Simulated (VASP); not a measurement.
OSZICAR of a VASP run on CoSi$_{2}$ (space group P6/mmm):

### OSZICAR
```
...
DAV:   7    -0.145513230134E+02   -0.89442E-02   -0.87928E-02  2646   0.364E+00    0.200E+00
DAV:   8    -0.145517350610E+02   -0.41205E-03   -0.14436E-02  2284   0.263E+00    0.850E-01
DAV:   9    -0.145501428274E+02    0.15922E-02   -0.15785E-03  2566   0.838E-01    0.381E-01
DAV:  10    -0.145498123548E+02    0.33047E-03   -0.31626E-04  2662   0.369E-01    0.197E-01
DAV:  11    -0.145497583934E+02    0.53961E-04   -0.60834E-05  2674   0.136E-01    0.922E-02
DAV:  12    -0.145497370825E+02    0.21311E-04   -0.30079E-05  2130   0.132E-01    0.119E-02
DAV:  13    -0.145497371263E+02   -0.43801E-07   -0.31488E-06  1756   0.233E-02
   5 F= -.14549737E+02 E0= -.14527248E+02  d E =0.629712E+00  mag=    -0.0000
       N       E                     dE             d eps       ncg     rms          rms(c)
DAV:   1    -0.539295124537E+02   -0.39380E+02   -0.67038E+02  1846   0.401E+02    0.768E+01
DAV:   2    -0.693292847684E+02   -0.15400E+02   -0.44471E+02  2602   0.370E+02    0.569E+01
DAV:   3    -0.258591517168E+02    0.43470E+02   -0.18798E+02  2534   0.126E+02    0.308E+01
DAV:   4    -0.182892181543E+02    0.75699E+01   -0.18712E+01  2242   0.827E+01    0.253E+01
DAV:   5    -0.163701957734E+02    0.19190E+01   -0.17572E+00  2402   0.144E+01    0.742E+00
DAV:   6    -0.161395902549E+02    0.23061E+00   -0.65406E-01  2684   0.123E+01    0.439E+00
DAV:   7    -0.160570134944E+02    0.82577E-01   -0.48307E-01  2436   0.120E+01    0.252E+00
DAV:   8    -0.160038529671E+02    0.53161E-01   -0.17787E-01  2212   0.813E+00    0.116E+00
DAV:   9    -0.159992723110E+02    0.45807E-02   -0.18886E-02  2438   0.247E+00    0.377E-01
DAV:  10    -0.159989034122E+02    0.36890E-03   -0.26326E-03  2262   0.744E-01    0.179E-01
DAV:  11    -0.159990217764E+02   -0.11836E-03   -0.18719E-04  2498   0.169E-01    0.177E-01
DAV:  12    -0.159989224283E+02    0.99348E-04   -0.18312E-04  2332   0.220E-01    0.166E-01
DAV:  13    -0.159986378228E+02    0.28461E-03   -0.30781E-04  2190   0.286E-01    0.664E-02
DAV:  14    -0.159986100952E+02    0.27728E-04   -0.46379E-05  2578   0.101E-01    0.677E-02
DAV:  15    -0.159985943409E+02    0.15754E-04   -0.13001E-05  2588   0.437E-02    0.251E-02
DAV:  16    -0.159985931284E+02    0.12125E-05   -0.38855E-06  2074   0.208E-02    0.221E-03
DAV:  17    -0.159985931266E+02    0.17762E-08   -0.44632E-07   988   0.784E-03
   6 F= -.15998593E+02 E0= -.15942228E+02  d E =-.819144E+00  mag=     0.0000
       N       E                     dE             d eps       ncg     rms          rms(c)
DAV:   1    -0.241103895511E+02   -0.81118E+01   -0.12974E+02  2116   0.127E+02    0.275E+01
DAV:   2    -0.456515553774E+02   -0.21541E+02   -0.12817E+02  1952   0.248E+02    0.540E+01
DAV:   3    -0.185227336256E+02    0.27129E+02   -0.46362E+01  2122   0.157E+02    0.121E+01
DAV:   4    -0.167344662153E+02    0.17883E+01   -0.79695E+00  2470   0.493E+01    0.599E+00
DAV:   5    -0.166123890319E+02    0.12208E+00   -0.15297E+00  2470   0.187E+01    0.429E+00
DAV:   6    -0.165304241496E+02    0.81965E-01   -0.67387E-02  2344   0.514E+00    0.287E+00
DAV:   7    -0.164926915895E+02    0.37733E-01   -0.73465E-02  2194   0.519E+00    0.485E-01
DAV:   8    -0.164931111976E+02   -0.41961E-03   -0.50670E-03  1954   0.504E-01    0.287E-01
DAV:   9    -0.164929820153E+02    0.12918E-03   -0.12728E-04  2578   0.162E-01    0.198E-01
DAV:  10    -0.164927752035E+02    0.20681E-03   -0.27025E-04  2234   0.314E-01    0.373E-02
DAV:  11    -0.164927647959E+02    0.10408E-04   -0.50809E-05  2696   0.105E-01    0.825E-03
DAV:  12    -0.164927649444E+02   -0.14853E-06   -0.18961E-06  1382   0.147E-02
   7 F= -.16492765E+02 E0= -.16452482E+02  d E =-.131332E+01  mag=     0.0001
       N       E                     dE             d eps       ncg     rms          rms(c)
DAV:   1    -0.177326347658E+02   -0.12399E+01   -0.23367E+01  1960   0.486E+01    0.734E+00
DAV:   2    -0.202100494219E+02   -0.24774E+01   -0.13120E+01  2404   0.687E+01    0.167E+01
DAV:   3    -0.170304003797E+02    0.31796E+01   -0.55702E+00  2168   0.492E+01    0.274E+00
DAV:   4    -0.169242641369E+02    0.10614E+00   -0.31975E-01  2360   0.701E+00    0.464E-01
DAV:   5    -0.169221792069E+02    0.20849E-02   -0.13667E-02  2668   0.146E+00    0.288E-01
DAV:   6    -0.169217291417E+02    0.45007E-03   -0.67935E-04  2192   0.336E-01    0.117E-01
DAV:   7    -0.169217341084E+02   -0.49668E-05   -0.11193E-04  2696   0.125E-01    0.172E-02
DAV:   8    -0.169217334339E+02    0.67450E-06   -0.50466E-06  2236   0.263E-02
   8 F= -.16921733E+02 E0= -.16874947E+02  d E =-.428968E+00  mag=     0.0000
       N       E                     dE             d eps       ncg     rms          rms(c)
DAV:   1    -0.174815178822E+02   -0.55978E+00   -0.14820E+01  2008   0.348E+01    0.516E+00
DAV:   2    -0.182655736445E+02   -0.78406E+00   -0.46396E+00  2308   0.423E+01    0.109E+01
DAV:   3    -0.170925988611E+02    0.11730E+01   -0.35750E+00  2136   0.326E+01    0.219E+00
DAV:   4    -0.170021103759E+02    0.90488E-01   -0.17382E-01  2408   0.522E+00    0.329E-01
DAV:   5    -0.170008171582E+02    0.12932E-02   -0.70686E-03  2416   0.947E-01    0.171E-01
DAV:   6    -0.170006849888E+02    0.13217E-03   -0.27104E-04  2380   0.155E-01    0.843E-02
DAV:   7    -0.170006867565E+02   -0.17678E-05   -0.42949E-05  2460   0.844E-02    0.769E-03
DAV:   8    -0.170006859727E+02    0.78385E-06   -0.39989E-06  1748   0.168E-02
   9 F= -.17000686E+02 E0= -.16958412E+02  d E =-.507921E+00  mag=    -0.0000
       N       E                     dE             d eps       ncg     rms          rms(c)
DAV:   1    -0.170244232025E+02   -0.23736E-01   -0.53554E-01  1996   0.619E+00    0.949E-01
DAV:   2    -0.170369066673E+02   -0.12483E-01   -0.97710E-02  2232   0.629E+00    0.149E+00
DAV:   3    -0.170103423561E+02    0.26564E-01   -0.68547E-02  2088   0.558E+00    0.401E-01
DAV:   4    -0.170070291999E+02    0.33132E-02   -0.51750E-03  2400   0.887E-01    0.483E-02
DAV:   5    -0.170069738025E+02    0.55397E-04   -0.22978E-04  2272   0.162E-01    0.200E-02
DAV:   6    -0.170069700258E+02    0.37767E-05   -0.96677E-06  2564   0.332E-02    0.996E-03
DAV:   7    -0.170069694135E+02    0.61236E-06   -0.10528E-06  1164   0.138E-02
  10 F= -.17006969E+02 E0= -.16963108E+02  d E =-.514204E+00  mag=    -0.0000
       N       E                     dE             d eps       ncg     rms          rms(c)
DAV:   1    -0.170075090896E+02   -0.53906E-03   -0.26039E-02  2008   0.138E+00    0.211E-01
DAV:   2    -0.170082064831E+02   -0.69739E-03   -0.49331E-03  2216   0.146E+00    0.340E-01
DAV:   3    -0.170068130534E+02    0.13934E-02   -0.34177E-03  2092   0.126E+00    0.877E-02
DAV:   4    -0.170066549243E+02    0.15813E-03   -0.24683E-04  2400   0.195E-01    0.108E-02
DAV:   5    -0.170066528946E+02    0.20298E-05   -0.11250E-05  2284   0.355E-02    0.443E-03
DAV:   6    -0.170066529417E+02   -0.47132E-07   -0.31012E-07   920   0.683E-03
  11 F= -.17006653E+02 E0= -.16963224E+02  d E =-.513888E+00  mag=     0.0000
       N       E                     dE             d eps       ncg     rms          rms(c)
DAV:   1    -0.171820250313E+02   -0.17537E+00   -0.17317E+00  1988   0.202E+01    0.377E+00
DAV:   2    -0.182056977767E+02   -0.10237E+01   -0.42219E+00  2144   0.399E+01    0.106E+01
DAV:   3    -0.170315235678E+02    0.11742E+01   -0.29102E+00  2088   0.298E+01    0.984E-01
DAV:   4    -0.170249836366E+02    0.65399E-02   -0.54376E-02  1920   0.262E+00    0.259E-01
DAV:   5    -0.170242057019E+02    0.77793E-03   -0.14179E-03  2520   0.325E-01    0.124E-01
DAV:   6    -0.170240115618E+02    0.19414E-03   -0.11469E-04  2570   0.163E-01    0.339E-02
DAV:   7    -0.170240015157E+02    0.10046E-04   -0.27802E-05  2712   0.636E-02    0.674E-03
DAV:   8    -0.170240018989E+02   -0.38320E-06   -0.10799E-06  1088   0.935E-03
  12 F= -.17024002E+02 E0= -.16975491E+02  d E =-.173490E-01  mag=    -0.0001
       N       E                     dE             d eps       ncg     rms          rms(c)
DAV:   1    -0.170240109289E+02   -0.94132E-05   -0.79802E-05  1998   0.135E-01    0.256E-02
DAV:   2    -0.170240529072E+02   -0.41978E-04   -0.17218E-04  2092   0.264E-01    0.626E-02
DAV:   3    -0.170240039858E+02    0.48921E-04   -0.95627E-05  2080   0.205E-01    0.494E-03
DAV:   4    -0.170240036622E+02    0.32358E-06   -0.21350E-06  1736   0.103E-02
  13 F= -.17024004E+02 E0= -.16975467E+02  d E =-.173507E-01  mag=     0.0000
       N       E                     dE             d eps       ncg     rms          rms(c)
DAV:   1    -0.170301010881E+02   -0.60971E-02   -0.69632E-02  2092   0.316E+00    0.604E-01
DAV:   2    -0.170534587932E+02   -0.23358E-01   -0.91184E-02  2130   0.620E+00    0.149E+00
DAV:   3    -0.170258806037E+02    0.27578E-01   -0.55455E-02  2104   0.484E+00    0.134E-01
DAV:   4    -0.170256471288E+02    0.23347E-03   -0.13809E-03  1840   0.295E-01    0.353E-02
DAV:   5    -0.170256329645E+02    0.14164E-04   -0.42505E-05  2564   0.923E-02    0.969E-03
DAV:   6    -0.170256324744E+02    0.49012E-06   -0.25576E-06  1754   0.154E-02
  14 F= -.17025632E+02 E0= -.16977345E+02  d E =-.162881E-02  mag=    -0.0001
       N       E                     dE             d eps       ncg     rms          rms(c)
DAV:   1    -0.170308059130E+02   -0.51729E-02   -0.73196E-02  2116   0.324E+00    0.617E-01
DAV:   2    -0.170549619398E+02   -0.24156E-01   -0.95679E-02  2128   0.631E+00    0.152E+00
DAV:   3    -0.170263665929E+02    0.28595E-01   -0.58883E-02  2102   0.493E+00    0.138E-01
DAV:   4    -0.170261167661E+02    0.24983E-03   -0.14647E-03  1840   0.304E-01    0.362E-02
DAV:   5    -0.170261019067E+02    0.14859E-04   -0.45841E-05  2580   0.949E-02    0.102E-02
DAV:   6    -0.170261013290E+02    0.57765E-06   -0.25445E-06  1810   0.159E-02
  15 F= -.17026101E+02 E0= -.16978068E+02  d E =-.209767E-02  mag=    -0.0000
```

Problem. Which electronic solver shows in the log?

Solution. It is blocked Davidson (ALGO = Normal, or the opening steps of other solvers). The INCAR had ALGO = Normal.

Problem. How was spin treated?

Solution. Collinear spin (ISPIN = 2): the summary line carries one mag value, 0.00 μB in the cell.

Problem. Can the final energy be trusted as converged?

Solution. The run converged. It stopped with EDIFF = 1E-6, NELM = 100, NSW = 50 and EDIFFG = -0.01 after 15 ionic steps (PBE GGA, plane waves, VASP's PBE PAW potentials (set 64)). At this cut-off the stress carries a Pulay error, which pulls relaxed volumes low. Energy and stress use the plane-wave basis of the starting cell.

The structure was generated: CoSi2 was put into an ordered model structure, which need not be its known phase. This run relaxes it. Symmetry was kept, so distortions that lower it aren't found. The k-mesh is coarse (spacing up to 0.42 per Å, 2π included), so the numbers may not be converged in it. The run is one of a series of settings (EDIFFG = -0.01, IBRION = 2, ISIF = 3, NSW = 50 against the base run), some of them coarse on purpose.
